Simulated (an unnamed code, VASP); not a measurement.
# Cross-check of SbBr (honeycomb Sb sheet capped with Br on both sides) between VASP and the unnamed code

Aim: how closely do two programs agree when they are given the same cell, functional and k mesh? Of the first pair: The structure shown is the end of the unnamed-code relaxation below.

Method: plane waves, with VASP 6.6.1 beside it; PBE, in the unnamed code.

## 1. The structure

The cell holds 4 atoms: 2 Sb and 2 Br. Its edges and angles: a = 5.246 Å, b = 5.246 Å, c = 18.330 Å, α = 90.0°, β = 90.0°, γ = 120.0°. As first built, before any earlier steps moved the atoms or strained the cell (in the runner's words): own sheet built from covalent radii; start for a relaxation. Vacuum lies along c.

## 2. The unnamed code: relaxation, PBE

The unnamed code runs on its default PAW (the set named soft_2) files.

This run makes the geometry at which the two programs are then compared.

Contents of input.yaml:

```yaml
crystal:
  lattice:
    - [5.251748306, 0.0, 0.0]
    - [-2.625874153, 4.5481474473, 0.0]
    - [0.0, 0.0, 18.33]
  atoms:
    - { symbol: Sb, position: [0.3333333333, 0.6666666667, 0.4973791565] }
    - { symbol: Sb, position: [0.6666666667, 0.3333333333, 0.5026208435] }
    - { symbol: Br, position: [0.3333333333, 0.6666666667, 0.6376872488] }
    - { symbol: Br, position: [0.6666666667, 0.3333333333, 0.3623127512] }
kpoints:
  mp_grid: { grid: [5, 5, 1] }
scf:
  occupations: { method: fermi_dirac, width: 0.05 }
  max_iter: 100
hamiltonian:
  xc: pbe
relax:
  adjacent_minimum: "off"
  f_tol: 0.01
  max_steps: 60
  cell: { fix: [c, alpha, beta] }
```

Started as:

```
$ dft run input.yaml --threads 4 --pin off --max-ram 10240MiB --backend cpu --events-out ev --progress --plain --runs-dir out
```

Numbers of over 12 decimals in the logs are rounded to 6 here.

The program printed:

```text
Engine: dft, x86_64-unknown-linux-gnu
Pseudopotentials: kind: paw
Pseudopotential: Sb, paw, valence charge 15, recommended cutoff 420 eV (normal), Sb.paw
Pseudopotential: Br, paw, valence charge 7, recommended cutoff 420 eV (normal), Br.paw
Functional definition: PBE
  parameter kappa = 0.804
  parameter beta = 0.066725
  exchange = pbe_x(kappa = kappa, mu = beta*pi^2/3)
  correlation = pbe_c(beta = beta)
Crystal: 4 atoms, lattice volume = 437.825 Å³
Basis set: ecut = 420 eV, 8539 PW (Γ), exchange–correlation on 72×72×250 points (8 copies of the dense FFT grid, shifted against one another)
Bands: 27, of which v1, the nominal top of the filled ones, is band 22 counted from 1 (21 counted from 0)
Symmetry: 12 space group operations
Space group: P-3m1 (ITA 164), of the structure as read, at distance tolerance 7.6e-5 Å
k-points: 5 of 25
Non-local potential: Sb, projectors of the file, l = 0: 2, l = 1: 2, l = 2: 2, l = 3: 2
Non-local potential: Br, projectors of the file, l = 0: 2, l = 1: 2, l = 2: 2
PAW form: soft (Blöchl's): semilocal exchange-correlation on the pseudo side does not see the compensation charge
PAW one-centre angular grid: Sb, 590 points (default); XC on 64 Gauss nodes
PAW one-centre angular grid: Br, 110 points (default); XC on 64 Gauss nodes
Initial density: superposition of atomic densities (neutral atoms: chi_scale 0, normalization atom), corrected by the library's trained network
Initial wavefunctions: pseudopotential atomic-orbital guess
Functional: x = pbe(κ = 0.804, μ = 0.219515), c = pbe(β = 0.066725)
SCF iter   1: F=—  HF=-18536.539038 eV  |F-HF|=—  |Δ(HF+E_count)|=         —  Δρ=1.52e-3  dr2=3.52e-2  ethr=1.77e-3  ⟨swp⟩=8.8  Hψ=758  notcnv=0
preconditioner: auto → Resta (q_TF=auto, 1.860 Å⁻¹)  ε∞=2.4  [insulator: Δε(μ)=1.530 eV  Ē_g=6.757 eV  σ=0.050 eV  W_gap=1.00  n_scr=52 (ndim 8)  ℏωp=7.9 eV  f_vac=0.619  D(μ)=0.00/eV (n_scr^D=0)  ε∞_Penn≈2.4  vacuum switching on, ρ_ref=3.3e-3 e/Å³]
SCF iter   2: F=—  HF=-18536.533054 eV  |F-HF|=—  |Δ(HF+E_count)|=   5.98e-3  Δρ=6.91e-4  dr2=4.99e-3  ethr=7.99e-5  ⟨swp⟩=2.2  Hψ=258  notcnv=0
SCF iter   3: F=—  HF=-18536.532784 eV  |F-HF|=—  |Δ(HF+E_count)|=   2.70e-4  Δρ=2.49e-4  dr2=7.09e-4  ethr=1.13e-5  ⟨swp⟩=2.0  Hψ=191  notcnv=0
SCF iter   4: F=—  HF=-18536.532859 eV  |F-HF|=—  |Δ(HF+E_count)|=   7.53e-5  Δρ=6.64e-5  dr2=4.00e-5  ethr=1.61e-6  ⟨swp⟩=2.0  Hψ=195  notcnv=0
SCF iter   5: F=—  HF=-18536.532880 eV  |F-HF|=—  |Δ(HF+E_count)|=   2.10e-5  Δρ=2.50e-5  dr2=4.16e-6  ethr=9.10e-8  ⟨swp⟩=2.0  Hψ=183  notcnv=0
SCF iter   6: F=—  HF=-18536.532881 eV  |F-HF|=—  |Δ(HF+E_count)|=   1.07e-6  Δρ=7.33e-6  dr2=2.93e-7  ethr=9.46e-9  ⟨swp⟩=2.0  Hψ=245  notcnv=0
SCF iter   7: F=-18536.532882 eV  HF=-18536.532882 eV  |F-HF|=2.57e-8  |Δ(HF+E_count)|=   2.47e-7  Δρ=1.34e-6  dr2=1.11e-8  ethr=2.27e-10  ⟨swp⟩=5.0  Hψ=521  notcnv=0
SCF 1 converged in 7 iterations: F = -18536.532882 eV  dr2 = 1.11e-8
  greatest PAW one-centre occupation: 0.996 electrons in one spin orbital (limit 2), on the Sb atom at site 1 (counted from 0), in its partial waves of l = 2
relax step   1: F+E_penalty+E_count = -18536.53288153 eV  Δ(F+E_penalty+E_count) = +0.000e0 eV  max|allowed force component| = 6.297e-2 eV/Å  Δτ_max = 0.0000 Å  P = -0.058 GPa  Ω = 437.825 Å³  fix = [c, alpha, beta]  reactions: c -0.070 GPa  (7 SCF iters, dr2 threshold 1.00e-7 eV, accepted)
[...]
relax step   2: F+E_penalty+E_count = -18536.52665704 eV  Δ(F+E_penalty+E_count) = +6.224e-3 eV  max|allowed force component| = 9.417e-2 eV/Å  Δτ_max = 0.0436 Å  P = -0.009 GPa  Ω = 436.101 Å³  energy of the carried Pulay correction = +7.103e-5 eV  fix = [c, alpha, beta]  (6 SCF iters, dr2 threshold 2.48e-7 eV, rejected (line search))
[...]
relax step   3: F+E_penalty+E_count = -18536.52493793 eV  Δ(F+E_penalty+E_count) = +7.944e-3 eV  max|allowed force component| = 2.982e-1 eV/Å  Δτ_max = 0.0212 Å  P = +0.193 GPa  Ω = 436.679 Å³  energy of the carried Pulay correction = +4.722e-5 eV  fix = [c, alpha, beta]  (9 SCF iters, rejected (line search))
[...]
relax step   4: F+E_penalty+E_count = -18536.53350448 eV  Δ(F+E_penalty+E_count) = -6.229e-4 eV  max|allowed force component| = 2.705e-3 eV/Å  Δτ_max = 0.0075 Å  P = -0.012 GPa  Ω = 436.882 Å³  energy of the carried Pulay correction = +3.884e-5 eV  fix = [c, alpha, beta]  reactions: c -0.006 GPa  (8 SCF iters, accepted)
[...]
relax step   5: F+E_penalty+E_count = -18536.53346641 eV  Δ(F+E_penalty+E_count) = +3.807e-5 eV  max|allowed force component| = 2.692e-3 eV/Å  Δτ_max = 0.0000 Å  P = -0.012 GPa  Ω = 436.882 Å³  fix = [c, alpha, beta]  reactions: c -0.005 GPa  stress off target by 1.47e-2 GPa on what of the cell is left free  SCF on the basis re-selected at this cell (its energy is not comparable with the rows above)  (7 SCF iters)
basis re-selected at this cell: Δ(F+E_penalty+E_count) = +3.807e-5 eV, ΔP = +0.000 GPa vs the last step (what re-selecting the basis moved, of the pressure what is left beyond the Pulay correction that the steps carried, after the strain that the cell walked since its last selection, with what the two solves' SCF thresholds leave and, on support functions, any second-order correction that the steps lacked; it is no m [...]
SCF converged after 7 iterations
Free energy (F): -18536.533466 eV
Harris-Foulkes:  -18536.533466 eV  (|F-HF|=7.28e-12)
Internal energy: -18536.533466 eV  (E = F + TS)
E sigma→0 (E₀):  -18536.533466 eV
Entropy (-TS):   -0.000000 eV (-0.000 meV/atom)
Fermi energy:    -1.557883 eV
--- Per-component energies (eV) ---
  E_band       = -811.696488
  E_kinetic    = 676.396136
  E_local      = -16323.525870  (includes V_loc(G=0)·N_el)
  E_nonlocal   = 864.147313
  E_hartree    = 7688.357108
  E_xc         = -802.743153
  E_vxc        = -395.217501  (∫ρ·V_xc dr)
  E_paw        = -13643.075898  (= ΣΔE_a)
  E_vpaw       = -1010.210852  (= ΣTr[D̂ρ^β])
  E_aug_tail   = -0.000003  (compensation charges beyond the density's cutoff)
  E_ewald      = 3003.910901
  E_smearing   = -0.000000  (= −TS)
  E_closure    = 0.000000  (closes the sum)
  Σ components = -18536.533466   (vs F -18536.533466, Δ=0.00e0)
--- Forces (eV/Å), atoms counted from 1 ---
  atom   1  Sb    -0.00000000    -0.00000000    -0.00013507
  atom   2  Sb     0.00000000     0.00000000     0.00013507
  atom   3  Br    -0.00000000     0.00000000    -0.00269204
  atom   4  Br     0.00000000    -0.00000000     0.00269204
  max |Σ_I F_I| component: 9.25e-18 eV/Å
--- Stress (GPa, compression-positive) ---
       -0.014743       0.000000      -0.000000
       -0.000000      -0.014743      -0.000000
       -0.000000      -0.000000      -0.005093
  P = ⅓ Tr σ = -0.0115 GPa (-0.115 kbar)
--- Relaxed structure (4 steps of the walk, 2 accepted, 1 SCFs on fresh bases) ---
  F+E_penalty+E_count = -18536.53346641 eV   max|allowed force component| = 2.692e-3 eV/Å   (the final SCF, on the basis selected at the relaxed cell)
  cell:  # Å, volume = 436.8819 Å³
    - [5.246087, 0.0, 0]
    - [-2.623043, 4.543244, 0]
    - [0, 0, 18.33]
  atoms:
    - { symbol: Sb, position: [0.333333, 0.666667, 0.497789] }
    - { symbol: Sb, position: [0.666667, 0.333333, 0.502211] }
    - { symbol: Br, position: [0.333333, 0.666667, 0.637802] }
    - { symbol: Br, position: [0.666667, 0.333333, 0.362198] }
```

Run time: 6.2 s. Hardware: 4 threads of Intel Xeon Platinum 8488C (Sapphire Rapids), shared host; peak memory 0.76 GiB.

Reading the cycles: dr2 is the Hartree energy of the density residual (eV), the measure of convergence; HF is the Harris–Foulkes estimate of the energy, which meets the free energy F at convergence.

## 3. VASP: single point, PBE, cell relaxed in part, pair 1

The same cell, functional, mesh and smearing now go to VASP, with its own data sets.

Lines of VASP's logs that name or quote its potential files are left out.

Contents of INCAR:

```
PREC = Accurate
ENCUT = 520
EDIFF = 1E-7
ISMEAR = -1
SIGMA = 0.05
LREAL = False
LASPH = True
NELM = 60
ALGO = Normal
ISIF = 2
LWAVE = False
LCHARG = False
GGA = PE
NBANDS = 20
```

Contents of POSCAR:

```
SbBr
1.0
    5.2460866799      0.0000000000      0.0000000000
   -2.6230433399      4.5432443352      0.0000000000
    0.0000000000      0.0000000000     18.3300000000
Sb Br
2 2
Direct
    0.3333333333      0.6666666667      0.4977885143
    0.6666666667      0.3333333333      0.5022114857
    0.3333333333      0.6666666667      0.6378018871
    0.6666666667      0.3333333333      0.3621981129
```

Contents of KPOINTS:

```
Automatic mesh
0
Gamma
  5 5 1
```

The projector-augmented-wave data sets are Sb and Br (PBE family, release 64).

Started as:

```
$ mpirun -np 1 vasp_std > vasp.out
```

The program printed:

```text
[banner, memory and clock lines left out]
POSCAR found type information on POSCAR SbBr
 POSCAR found :  2 types and       4 ions
 LDA part: xc-table for (Slater+PW92), standard interpolation
 POSCAR, INCAR and KPOINTS ok, starting setup
 FFT: planning ... GRIDC
 FFT: planning ... GRID_SOFT
 FFT: planning ... GRID
 WAVECAR not read
 entering main loop
N       E                     dE             d eps       ncg     rms          rms(c)
DAV:   1     0.180013725106E+03    0.18001E+03   -0.71780E+03   200   0.827E+02
DAV:   2     0.193290968553E+02   -0.16068E+03   -0.15428E+03   272   0.152E+02
DAV:   3    -0.121458262685E+02   -0.31475E+02   -0.31186E+02   240   0.715E+01
DAV:   4    -0.131350210310E+02   -0.98919E+00   -0.98761E+00   236   0.162E+01
DAV:   5    -0.131477846694E+02   -0.12764E-01   -0.12763E-01   280   0.197E+00    0.545E+00
DAV:   6    -0.127975664102E+02    0.35022E+00   -0.39568E-01   232   0.366E+00    0.351E+00
DAV:   7    -0.127576917162E+02    0.39875E-01   -0.43479E-01   232   0.317E+00    0.105E+00
DAV:   8    -0.127531040793E+02    0.45876E-02   -0.63333E-02   216   0.142E+00    0.512E-01
DAV:   9    -0.127536860694E+02   -0.58199E-03   -0.85234E-03   232   0.432E-01    0.269E-01
DAV:  10    -0.127543666399E+02   -0.68057E-03   -0.21041E-03   244   0.274E-01    0.105E-01
DAV:  11    -0.127547298067E+02   -0.36317E-03   -0.46782E-04   224   0.135E-01    0.472E-02
DAV:  12    -0.127552974941E+02   -0.56769E-03   -0.32427E-04   228   0.925E-02    0.280E-02
DAV:  13    -0.127553941030E+02   -0.96609E-04   -0.31906E-05   280   0.261E-02    0.151E-02
DAV:  14    -0.127554588922E+02   -0.64789E-04   -0.44502E-06   224   0.114E-02    0.450E-03
DAV:  15    -0.127556164488E+02   -0.15756E-03   -0.13786E-05   228   0.144E-02    0.268E-03
DAV:  16    -0.127556637732E+02   -0.47324E-04   -0.23739E-06   272   0.571E-03    0.253E-03
DAV:  17    -0.127556986484E+02   -0.34875E-04   -0.19099E-06   228   0.423E-03    0.972E-04
DAV:  18    -0.127557030028E+02   -0.43544E-05   -0.10036E-07   252   0.135E-03    0.208E-04
DAV:  19    -0.127557055238E+02   -0.25211E-05   -0.62347E-08   180   0.918E-04    0.516E-04
DAV:  20    -0.127557056918E+02   -0.16791E-06   -0.39473E-09   200   0.348E-04    0.194E-04
DAV:  21    -0.127557058687E+02   -0.17695E-06   -0.33563E-09   180   0.264E-04    0.331E-04
DAV:  22    -0.127557059339E+02   -0.65231E-07   -0.23669E-09   180   0.184E-04
   1 F= -.12755706E+02 E0= -.12755706E+02  d E =-.237111E-06
```

(Part 1 of 2 ends here.)

[Lines on the potential files, build, host, timing and source positions are cut from VASP's logs without a mark.]

[Logs are printed without paths, hosts, clocks, repeated set-up lines and the standing remarks that a program may print on its own settings, such as how far it seeks lower states.]

[Hosts, paths, dates, database ids (printed as entryN), source tags and the programs' standing remarks are cut or masked in the printed files.]

[VASP runs that did not converge can be left out without a line of their own.]
